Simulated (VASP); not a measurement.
# K2Os3C (P6/mmm) in VASP: single point with PBE

Aim: the single point of K2Os3C with PBE.

All numbers are computed with VASP 6.6.1; they aren't measurements. Logs are shortened: lines on timing, memory, paths and dates and some standing lists are left out, and cuts for length are marked.

**1. The cell of the first run**

The structure is hexagonal, space group P6/mmm (No. 191). The conventional cell has a = 4.992 Å, b = 4.992 Å, c = 6.237 Å, α = 90.00°, β = 90.00°, γ = 120.00°. K (site symmetry -6m2) has 3 K at 2.88 Å and 3 C at 2.88 Å as nearest neighbours. Os (site symmetry mmm) has 4 Os at 2.50 Å as nearest neighbours. Around C (site symmetry 6/mmm) lie 6 K at 2.88 Å.

The cell was built by a generator and needn't be a form met in nature.

**2. Single point, PBE (species swapped into the CeAl3Pt2 type (P6/mmm, No. 191))**

File INCAR:

```
PREC = Accurate ; ENCUT = 520
EDIFF = 1E-6 ; ISMEAR = 0
SIGMA = 0.1 ; LREAL = F
LASPH = T ; NELM = 100
ALGO = Fast ; ISIF = 2
LWAVE = F ; LCHARG = F
GGA = PE ; NBANDS = 32
```

File KPOINTS:

```
regular mesh
0
Gamma
  9 9 8
```

File POSCAR:

```
K2Os3C
1.0
    4.9921917621      0.0000000000      0.0000000000
   -2.4960958811      4.3233648866      0.0000000000
    0.0000000000      0.0000000000      6.2369475978
K Os C
2 3 1
Direct
    0.6666666667      0.3333333333      0.0000000000
    0.3333333333      0.6666666667      0.0000000000
    0.0000000000      0.5000000000      0.5000000000
    0.5000000000      0.5000000000      0.5000000000
    0.5000000000      0.0000000000      0.5000000000
    0.0000000000      0.0000000000      0.0000000000
```

Potentials or basis: VASP PAW PBE potentials, release 64 (K_sv, Os, C).

On the command line:

```console
> cat potpaw_PBE.64/K_sv/POTCAR potpaw_PBE.64/Os/POTCAR potpaw_PBE.64/C/POTCAR > POTCAR
> mpirun -np 1 vasp_std > vasp.out
```

OUTCAR:

```text
PREC = Accurate
   ENCUT = 520
   EDIFF = 1E-6
   ISMEAR = 0
   LREAL = F
   LASPH = T
   NELM = 100
   ISIF = 2
   GGA = PE

 ion  position               nearest neighbor table
   1  0.667  0.333  0.000-   2 2.88   6 2.88   2 2.88   6 2.88   6 2.88   2 2.88   3 3.44   3 3.44
                             5 3.44   5 3.44   4 3.44   4 3.44
   2  0.333  0.667  0.000-   1 2.88   6 2.88   1 2.88   6 2.88   6 2.88   1 2.88   3 3.44   3 3.44
                             5 3.44   5 3.44   4 3.44   4 3.44
   3  0.000  0.500  0.500-   4 2.50   4 2.50   5 2.50   5 2.50   1 3.44   2 3.44   1 3.44   2 3.44

   4  0.500  0.500  0.500-   3 2.50   3 2.50   5 2.50   5 2.50   1 3.44   2 3.44   1 3.44   2 3.44

   5  0.500  0.000  0.500-   3 2.50   3 2.50   4 2.50   4 2.50   1 3.44   2 3.44   1 3.44   2 3.44

   6  0.000  0.000  0.000-   1 2.88   2 2.88   1 2.88   2 2.88   1 2.88   2 2.88

  LATTYP: Found a hexagonal cell.
 ALAT       =     4.9921917621
 C/A-ratio  =     1.2493405492

  Lattice vectors:

 A1 = (   4.9921917621,   0.0000000000,   0.0000000000)
 A2 = (  -2.4960958811,   4.3233648866,   0.0000000000)
 A3 = (   0.0000000000,   0.0000000000,   6.2369475978)

Analysis of symmetry for initial positions (statically):
=====================================================================
 Subroutine PRICEL returns:
 Original cell was already a primitive cell.

 Routine SETGRP: Setting up the symmetry group for a
 hexagonal supercell.

 Subroutine GETGRP returns: Found 24 space group operations
 (whereof 24 operations were pure point group operations)
 out of a pool of 24 trial point group operations.

The static configuration has the point symmetry D_6h.

Analysis of symmetry for dynamics (positions and initial velocities):
=====================================================================
 Subroutine PRICEL returns:
 Original cell was already a primitive cell.

 Routine SETGRP: Setting up the symmetry group for a
 hexagonal supercell.

 Subroutine GETGRP returns: Found 24 space group operations
 (whereof 24 operations were pure point group operations)
 out of a pool of 24 trial point group operations.

The dynamic configuration has the point symmetry D_6h.

 Subroutine INISYM returns: Found 24 space group operations
 (whereof 24 operations are pure point group operations),
 and found     1 'primitive' translations

----------------------------------------------------------------------------------------

                                     Primitive cell

  volume of cell :     134.6125

  direct lattice vectors                    reciprocal lattice vectors
     4.992191762  0.000000000  0.000000000     0.200312818  0.115650659  0.000000000
    -2.496095881  4.323364887  0.000000000     0.000000000  0.231301319  0.000000000
     0.000000000  0.000000000  6.236947598     0.000000000  0.000000000  0.160334841

  length of vectors
     4.992191762  4.992191762  6.236947598     0.231301319  0.231301319  0.160334841

  position of ions in fractional coordinates (direct lattice)
     0.666666667  0.333333333  0.000000000
     0.333333333  0.666666667  0.000000000
     0.000000000  0.500000000  0.500000000
     0.500000000  0.500000000  0.500000000
     0.500000000  0.000000000  0.500000000
     0.000000000  0.000000000  0.000000000

  ion indices of the primitive-cell ions
   primitive index   ion index
                 1           1
                 2           2
                 3           3
                 4           4
                 5           5
                 6           6

----------------------------------------------------------------------------------------

 KPOINTS: regular mesh

Automatic generation of k-mesh.
 Grid dimensions read from file:
 generate k-points for:    9    9    8

 Generating k-lattice:

  Cartesian coordinates                     Fractional coordinates (reciprocal lattice)
     0.022256980  0.012850073  0.000000000     0.111111111  0.000000000  0.000000000
     0.000000000  0.025700147  0.000000000     0.000000000  0.111111111  0.000000000
     0.000000000  0.000000000  0.020041855     0.000000000  0.000000000  0.125000000

  Length of vectors
     0.025700147  0.025700147  0.020041855

  Shift w.r.t. Gamma in fractional coordinates (k-lattice)
     0.000000000  0.000000000  0.000000000

 Subroutine IBZKPT returns following result:
 ===========================================

 Found     60 irreducible k-points:

 Following reciprocal coordinates:
            Coordinates               Weight
  0.000000  0.000000  0.000000      1.000000
  0.111111 -0.000000  0.000000      6.000000
  0.222222  0.000000  0.000000      6.000000
  0.333333 -0.000000  0.000000      6.000000
  0.444444  0.000000  0.000000      6.000000
  0.111111  0.111111  0.000000      6.000000
[... 16 lines left out ...]
  0.333333  0.222222  0.125000     24.000000
  0.333333  0.333333  0.125000      4.000000
 [... further k-points ...]
   k-points           NKPTS =     60   k-points in BZ     NKDIM =     60   number of bands    NBANDS=     32
   number of dos      NEDOS =    301   number of ions     NIONS =      6
   total plane-waves  NPLWV =  76800
   dimension x,y,z NGX =    40 NGY =   40 NGZ =   48
   dimension x,y,z NGXF=    80 NGYF=   80 NGZF=   96
   ions per type =               2   3   1
   NGX,Y,Z   is equivalent  to a cutoff of  13.32, 13.32, 12.79 a.u.
   NGXF,Y,Z  is equivalent  to a cutoff of  26.64, 26.64, 25.59 a.u.
 SYSTEM =  unknown system
   PREC   = accura    normal or accurate (medium, high low for compatibility)
   ISTART =      0    job   : 0-new  1-cont  2-samecut
   ICHARG =      2    charge: 1-file 2-atom 10-const
   ISPIN  =      1    spin polarized calculation?
   LNONCOLLINEAR =      F non collinear calculations
   LSORBIT =      F    spin-orbit coupling
   LASPH  =      T    aspherical Exc in radial PAW
   ENCUT  =  520.0 eV  38.22 Ry    6.18 a.u.   9.28  9.28 11.60*2*pi/ulx,y,z
   NELM   =    100;   NELMIN=  2; NELMDL= -5     # of ELM steps
   EDIFF  = 0.1E-05   stopping-criterion for ELM
   LREAL  =      F    real-space projection
   EDIFFG = 0.1E-04   stopping-criterion for IOM
   NSW    =      0    number of steps for IOM
   IBRION =     -1    ionic relax: 0-MD 1-quasi-New 2-CG
   NFREE  =      0    steps in history (QN), initial steepest desc. (CG)
   ISIF   =      2    stress and relaxation
   ISYM   =      2    0-nonsym 1-usesym 2-fastsym
   POTIM  = 0.5000    time-step for ionic-motion
   TEBEG  =    0.0;   TEEND  =   0.0 temperature during run
   PSTRESS=    0.0 pullay stress
   NELECT =      46.0000    total number of electrons
   NUPDOWN=      -1.0000    fix difference up-down
   EMIN   =  10.00;   EMAX   =-10.00  energy-range for DOS
   EFERMI =   0.00;   METHOD = LEGACY
   ISMEAR =     0;   SIGMA  =   0.10  broadening in eV -4-tet -1-fermi 0-gaus
   EFERMI_NEDOS =   21; number of points for ismear=-14 and -15
   IALGO  =     68    algorithm
   IMIX   =      4    mixing-type and parameters
     AMIX     =   0.40;   BMIX     =  1.00
     AMIX_MAG =   1.60;   BMIX_MAG =  1.00
  volume/ion in A,a.u.               =      22.44       151.40
  Fermi-wavevector in a.u.,A,eV,Ry     =   1.144544  2.162874 17.823362  1.309980
  Thomas-Fermi vector in A             =   2.281235
   LORBIT       =      0    0 simple, 1 ext, 2 COOP (PROOUT), +10 PAW based schemes
   GGA     = PE    functional components
   LHFCALC =     F    Hartree Fock is set to
   AEXX    =    0.0000 exact exchange contribution
   IVDW    =     0    specifies the selected vdW correction
   LEPSILON=     F    determine dielectric tensor
   LRPA    =     F    only Hartree local field effects (RPA)
 non-spin polarized calculation
 RMM-DIIS sequential band-by-band and
 Gauss-broadening in eV      SIGMA  =   0.10
  energy-cutoff  :      520.00
  volume of cell :      134.61
 maximum number of plane-waves:      3672
 NGX is ok and might be reduce to    40
   NGX = 19   NGY = 19   NGZ = 23

 number of electron      46.0000003 magnetization

 Free energy of the ion-electron system (eV)
  ---------------------------------------------------
  ext. energy  EPLUGINS =         0.00000000
  ---------------------------------------------------
  free energy    TOTEN  =       -31.71096727 eV

  energy without entropy =      -31.65135993  energy(sigma->0) =      -31.68116360

 E-fermi :   2.1646     XC(G=0):  -9.9396

 val. band max:        2.1620888181   @ k =   0.3333  -0.0000   0.5000
 cond. band min:       2.1691446946   @ k =   0.3333   0.1111   0.5000
 fundamental gap:      0.0070558765
 Fermi energy:         2.1645964034

 k-point     1 :       0.0000    0.0000    0.0000
  band No.  band energies     occupation
      1     -27.6599      2.00000
      2     -27.1565      2.00000
      3     -11.6703      2.00000
      4     -11.6703      2.00000
      5     -11.1367      2.00000
      6     -10.6531      2.00000
[... 24 lines left out ...]
     31       7.2440      0.00000
     32       7.2448      0.00000

 k-point     2 :       0.1111   -0.0000    0.0000
  band No.  band energies     occupation
      1     -27.6470      2.00000
      2     -27.1706      2.00000
      3     -11.6927      2.00000
      4     -11.6514      2.00000
      5     -11.1237      2.00000
      6     -10.6661      2.00000
[... 24 lines left out ...]
     31       7.2032      0.00000
     32       7.2145      0.00000
[... 733 lines left out ...]
     31       6.3808      0.00000
     32       6.8682      0.00000

 k-point    24 :       0.3333    0.3333    0.1250
  band No.  band energies     occupation
      1     -27.4138      2.00000
      2     -27.4138      2.00000
      3     -12.0012      2.00000
      4     -11.0781      2.00000
      5     -11.0781      2.00000
      6     -10.8966      2.00000
[... 24 lines left out ...]
     31       6.6523      0.00000
     32       6.6523      0.00000

 [... further k-points ...]

------------------------ aborting loop because EDIFF is reached ----------------------------------------

  FORCE on cell =-STRESS in cart. coord.  units (eV):
  Direction    XX          YY          ZZ          XY          YZ          ZX
  --------------------------------------------------------------------------------------
  -------------------------------------------------------------------------------------
  Total       -0.0507025     -0.0507025      0.0062676      0.0000000      0.0000000      0.0000000
  in kB       -0.6034681     -0.6034681      0.0745985      0.0000000      0.0000000      0.0000000
  external PRESSURE =      -0.3774459 kB  Pullay stress =       0.0000000 kB

 VOLUME and BASIS-vectors are now :
 -----------------------------------------------------------------------------
  energy-cutoff  :      520.00
  volume of cell :      134.61
      direct lattice vectors                 reciprocal lattice vectors
     4.992191762  0.000000000  0.000000000     0.200312818  0.115650659  0.000000000
    -2.496095881  4.323364887  0.000000000     0.000000000  0.231301319  0.000000000
     0.000000000  0.000000000  6.236947598     0.000000000  0.000000000  0.160334841

 POSITION                                       TOTAL-FORCE (eV/Angst)
 -----------------------------------------------------------------------------------
      2.49610      1.44112      0.00000        -0.000000      0.000000     -0.000000
     -0.00000      2.88224      0.00000         0.000000     -0.000000      0.000000
     -1.24805      2.16168      3.11847        -0.000000      0.000000      0.000000
      1.24805      2.16168      3.11847        -0.000000      0.000000      0.000000
      2.49610      0.00000      3.11847        -0.000000      0.000000      0.000000
      0.00000      0.00000      0.00000        -0.000000      0.000000      0.000000
 -----------------------------------------------------------------------------------
    total drift:                                0.000000     -0.000000      0.000000

  FREE ENERGIE OF THE ION-ELECTRON SYSTEM (eV)
  ---------------------------------------------------
  free  energy   TOTEN  =       -31.7109672653 eV

  energy  without entropy=      -31.6513599293  energy(sigma->0) =      -31.68116360
```

It took 8.8 min on 1 thread of Intel Xeon Platinum 8559C (Emerald Rapids), shared host; peak memory 0.42 GiB.

What came out:

```
Free energy            : -31.7110 eV
Pressure               : 0.0 GPa
Band gap on the k mesh : none (metal or under the smearing width)
```

Spin-orbit coupling is left out, which matters for the levels of Os.
